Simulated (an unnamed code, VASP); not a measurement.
# SnS2 (1T-SnS2 monolayer): VASP beside the unnamed code, part 2 of 2

Aim: how closely do two programs agree when they are given the same cell, functional and k mesh?

VASP 6.6.1 and the unnamed code.

So far: Set-up; the unnamed code: band structure, PBE with D3(BJ), spin-orbit coupling; VASP: band structure, PBE with D3(BJ), spin-orbit coupling.

## (3) VASP: band structure, PBE with D3(BJ), spin-orbit coupling (continued)

Level of this step: PBE with D3(BJ), spin-orbit coupling; plane waves and PAW (Sn, S) (VASP).

Numbers of over 12 decimals in the logs are rounded to 6 here.

Parts of OUTCAR (step 3):

```text
ion  position               nearest neighbor table
   1  0.000  0.000  0.500-   2 2.58   3 2.58   2 2.58   3 2.58   3 2.58   2 2.58
   2  0.333  0.667  0.433-   1 2.58   1 2.58   1 2.58
   3  0.667  0.333  0.567-   1 2.58   1 2.58   1 2.58

  LATTYP: Found a hexagonal cell.
 ALAT       =     3.6605172481
 C/A-ratio  =     6.0100795895

 Subroutine GETGRP returns: Found 12 space group operations
 (whereof 12 operations were pure point group operations)

The static configuration has the point symmetry D_3d.

 Found     12 irreducible k-points:

   k-points           NKPTS =     12   k-points in BZ     NKDIM =     12   number of bands    NBANDS=     28

   dimension x,y,z NGX =    18 NGY =   18 NGZ =  108
   dimension x,y,z NGXF=    36 NGYF=   36 NGZF=  216

   ENCUT  =  350.0 eV  25.72 Ry    5.07 a.u.   5.58  5.58 33.56*2*pi/ulx,y,z

   NELECT =      16.0000    total number of electrons

 k-points in reciprocal lattice and weights: Automatic mesh
   0.00000000  0.00000000  0.00000000       0.012
   0.11111111  0.00000000  0.00000000       0.074
   0.22222222  0.00000000  0.00000000       0.074
   0.33333333 -0.00000000  0.00000000       0.074
   0.44444444  0.00000000  0.00000000       0.074
   0.11111111  0.11111111  0.00000000       0.074
   0.22222222  0.11111111  0.00000000       0.148
   0.33333333  0.11111111  0.00000000       0.148
   0.44444444  0.11111111  0.00000000       0.074
   0.22222222  0.22222222  0.00000000       0.074
   0.33333333  0.22222222  0.00000000       0.148
   0.33333333  0.33333333  0.00000000       0.025

 dipolmoment           0.000000      0.000000     -0.000000 electrons x Angstroem

 average (electrostatic) potential at core
       1 -52.6864       2 -94.3017       3 -94.3017

 E-fermi :  -3.8769

 k-point     1 :       0.0000    0.0000    0.0000
  band No.  band energies     occupation
    ...
     12      -4.4289      1.00000
     13      -4.1481      1.00000
     14      -4.1481      1.00000
     15      -4.0987      1.00000
     16      -4.0987      1.00000
     17      -1.5617      0.00000
     18      -1.5617      0.00000
     19      -0.1883      0.00000
     20      -0.1883      0.00000
     21       1.2777      0.00000
    ...

 k-point     2 :       0.1111    0.0000    0.0000
  band No.  band energies     occupation
    ...
     12      -4.8094      1.00000
     13      -4.6223      1.00000
     14      -4.6223      1.00000
     15      -4.0356      1.00000
     16      -4.0356      1.00000
     17      -1.1378      0.00000
     18      -1.1378      0.00000
     19       0.3988      0.00000
     20       0.3988      0.00000
     21       1.2777      0.00000
    ...

 k-point     3 :       0.2222    0.0000    0.0000
  band No.  band energies     occupation
    ...
     12      -5.4179      1.00000
     13      -4.7048      1.00000
     14      -4.7048      1.00000
     15      -4.0752      1.00000
     16      -4.0752      1.00000
     17      -1.2624      0.00000
     18      -1.2624      0.00000
     19       0.8275      0.00000
     20       0.8275      0.00000
     21       2.0231      0.00000
    ...

 Edisp (eV)   -0.69788

  Total      -0.02560    -0.02560    -0.02069    -0.00000    -0.00000     0.00000
  in kB      -0.16063    -0.16063    -0.12985    -0.00000    -0.00000     0.00000
  external pressure =       -0.15 kB  Pullay stress =        0.00 kB

  energy-cutoff  :      350.00
  volume of cell :      255.29
      direct lattice vectors                 reciprocal lattice vectors
     3.660517248  0.000000000  0.000000000     0.273185436  0.157723685  0.000000000
    -1.830258624  3.170100928  0.000000000     0.000000000  0.315447370  0.000000000
     0.000000000  0.000000000 22.000000000     0.000000000  0.000000000  0.045454545

 POSITION                                       TOTAL-FORCE (eV/Angst)
 -----------------------------------------------------------------------------------
      0.00000      0.00000     11.00000         0.000000      0.000000      0.000000
     -0.00000      2.11340      9.51546        -0.000000      0.000000      0.004202
      1.83026      1.05670     12.48454         0.000000     -0.000000     -0.004202
 -----------------------------------------------------------------------------------
    total drift:                                0.000000      0.000000     -0.000000

  FREE ENERGIE OF THE ION-ELECTRON SYSTEM (eV)
  ---------------------------------------------------
  free  energy   TOTEN  =       -13.9663140466 eV

  energy  without entropy=      -13.9663140466  energy(sigma->0) =      -13.96631405

 vacuum level on the upper side and lower side of the slab         2.654         2.654

 Spin-Orbit-Coupling matrix elements
 Ion:    1  E_soc:     -0.0498828
 Ion:    2  E_soc:     -0.0022120
 Ion:    3  E_soc:     -0.0022120

[... 3 further parts left out ...]
```

The data set Sn keeps the semicore shell frozen, which is cheaper and a little less accurate.

## (4) Side by side

Known differences besides the PAW data sets themselves: spin-orbit coupling enters by fully relativistic files in the unnamed code and inside the spheres in VASP; the data sets hold 26 valence electrons in the unnamed code (fully relativistic PAW (standard-fr) files) and 16 in VASP; the cutoff is 420 eV in the unnamed code and 350 eV in VASP (PREC = Normal). Total energies have different zeros and are not compared.

The two programs side by side:

```csv
quantity,unnamed code,VASP,difference
gap over the path points (eV),1.575,1.579,-0.004
```

Levels at points of the path, from each program's valence-band top (eV; 8 filled, then empty):

```csv
k (reciprocal lattice),unnamed code,VASP
0.000 0.000 0.000,-0.53 -0.53 -0.40 -0.40 -0.11 -0.11 -0.07 -0.07 2.45 2.45 3.83 3.83 5.28 5.28,-0.52 -0.52 -0.40 -0.40 -0.12 -0.12 -0.07 -0.07 2.47 2.47 3.84 3.84 5.31 5.31
0.038 0.000 0.000,-0.63 -0.63 -0.50 -0.50 -0.15 -0.15 -0.06 -0.06 2.53 2.53 3.93 3.93 5.28 5.28,-0.63 -0.63 -0.49 -0.49 -0.15 -0.15 -0.06 -0.06 2.55 2.55 3.94 3.94 5.30 5.30
0.077 0.000 0.000,-0.83 -0.83 -0.65 -0.65 -0.34 -0.34 -0.03 -0.03 2.71 2.71 4.17 4.17 5.26 5.26,-0.83 -0.83 -0.65 -0.65 -0.34 -0.34 -0.03 -0.03 2.73 2.73 4.19 4.19 5.28 5.28
0.154 0.000 0.000,-1.08 -1.08 -0.94 -0.94 -0.76 -0.76 0.00 0.00 2.97 2.97 4.61 4.61 5.53 5.53,-1.07 -1.07 -0.94 -0.94 -0.76 -0.76 0.00 0.00 2.98 2.98 4.63 4.63 5.55 5.55
0.192 0.000 0.000,-1.33 -1.33 -1.22 -1.22 -0.71 -0.71 -0.02 -0.02 2.90 2.90 4.74 4.74 5.84 5.84,-1.33 -1.33 -1.22 -1.22 -0.71 -0.71 -0.02 -0.02 2.91 2.91 4.77 4.77 5.86 5.86
0.269 0.000 0.000,-1.83 -1.83 -1.62 -1.62 -0.60 -0.60 -0.09 -0.09 2.48 2.48 4.93 4.93 6.18 6.18,-1.84 -1.84 -1.62 -1.62 -0.61 -0.61 -0.09 -0.09 2.49 2.49 4.95 4.95 6.20 6.20
0.308 0.000 0.000,-1.99 -1.99 -1.78 -1.78 -0.56 -0.56 -0.14 -0.14 2.24 2.24 4.94 4.94 6.19 6.19,-2.00 -2.00 -1.78 -1.78 -0.57 -0.57 -0.14 -0.14 2.25 2.25 4.96 4.96 6.21 6.21
0.346 0.000 0.000,-2.09 -2.09 -1.92 -1.92 -0.53 -0.53 -0.18 -0.18 2.02 2.02 4.91 4.91 6.16 6.16,-2.09 -2.09 -1.91 -1.91 -0.54 -0.54 -0.18 -0.18 2.02 2.02 4.93 4.93 6.17 6.17
0.423 0.000 0.000,-2.19 -2.19 -2.02 -2.02 -0.52 -0.52 -0.24 -0.24 1.69 1.69 4.81 4.81 6.14 6.14,-2.19 -2.19 -2.03 -2.03 -0.53 -0.53 -0.24 -0.24 1.69 1.69 4.83 4.83 6.16 6.16
0.462 0.000 0.000,-2.23 -2.23 -2.02 -2.02 -0.52 -0.52 -0.26 -0.26 1.60 1.60 4.77 4.77 6.19 6.19,-2.22 -2.22 -2.03 -2.03 -0.53 -0.53 -0.26 -0.26 1.61 1.61 4.79 4.79 6.21 6.21
```

At this near-relaxed geometry the largest component of a force difference is 10 meV/Å. Among the levels compared (up to four filled and three empty ones at each point), filled levels agree within 11 meV and empty ones within 27 meV.

## (5) Summary of results

| Property | Result |
| --- | --- |
| difference in gap over the path points (band structure, PBE with D3(BJ), spin-orbit coupling) | -0.0040 eV |

The difference in gap over the path points is -0.0040 eV (band structure, PBE with D3(BJ), spin-orbit coupling), within the 0.08 eV picked in this series as the mark of a large difference. 2 further runs on this material are not shown. How closely two codes agree says nothing of how well the functional describes the real material.

Wall times of the underlying runs (SCF and bands, PBE+D3(BJ), spin-orbit, SnS2, 3 atoms, k-mesh 9×9×1), on shared hosts:

| program | cutoff | hardware | wall time |
| --- | --- | --- | --- |
| VASP | 350 eV | 4 MPI ranks of AMD EPYC 7R43 (Zen 3) | not given |
| unnamed code | 420 eV | 4 threads of Arm Neoverse V2 | 18 s |

[Lines on the potential files, build, host, timing and source positions are cut from VASP's logs without a mark.]

[Logs are printed without paths, hosts, clocks, repeated set-up lines and the standing remarks that a program may print on its own settings, such as how far it seeks lower states.]

[Hosts, paths, dates, database ids (printed as entryN), source tags and the programs' standing remarks are cut or masked in the printed files.]
